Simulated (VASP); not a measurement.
OSZICAR of a VASP run on LiF (space group Fm-3m):

**OSZICAR**
```
       N       E                     dE             d eps       ncg     rms          rms(c)
DAV:   1     0.184882072531E+02    0.18488E+02   -0.50062E+03   694   0.931E+02
DAV:   2    -0.971173633349E+01   -0.28200E+02   -0.27591E+02   685   0.171E+02
DAV:   3    -0.103184747648E+02   -0.60674E+00   -0.60508E+00   824   0.230E+01
DAV:   4    -0.103287193572E+02   -0.10245E-01   -0.10243E-01   824   0.252E+00
DAV:   5    -0.103289274835E+02   -0.20813E-03   -0.20812E-03   798   0.244E-01    0.393E+00
DAV:   6    -0.992097477472E+01    0.40795E+00   -0.19961E+00   642   0.107E+01    0.150E+00
DAV:   7    -0.991723508290E+01    0.37397E-02   -0.16329E-02   820   0.144E+00    0.892E-01
DAV:   8    -0.991938620738E+01   -0.21511E-02   -0.13558E-02   850   0.160E+00    0.955E-02
DAV:   9    -0.991949256122E+01   -0.10635E-03   -0.13164E-03   717   0.370E-01    0.440E-02
DAV:  10    -0.991953667384E+01   -0.44113E-04   -0.13908E-04   677   0.112E-01    0.901E-03
DAV:  11    -0.991953328366E+01    0.33902E-05   -0.55885E-06   810   0.270E-02    0.105E-03
DAV:  12    -0.991953315502E+01    0.12864E-06   -0.42032E-07   431   0.698E-03
   1 F= -.99195332E+01 E0= -.99195332E+01  d E =-.365626E-54
```

Problem. Which electronic solver shows in the log?

Solution. It is blocked Davidson (ALGO = Normal, or the opening steps of other solvers). The INCAR had ALGO = Normal.

Problem. Did the electronic loop converge, and does that make the final energy converged in the basis too?

Solution. The electronic loop converged: the last energy change is below EDIFF = 1E-6, well within NELM = 100 steps. That says nothing about the basis: the cutoff was 400 eV, which is low for a lithium potential with the 1s electrons in the valence, so the total energy isn't converged with cutoff (PBEsol GGA, plane waves, VASP's PBE PAW potentials (set 64)).

The structure comes from a computed database's LiF entry; how it stands against other phases isn't given here. The cell was not relaxed at this level. The run is one of a series of settings (GGA = PS against the base run), some of them coarse on purpose.
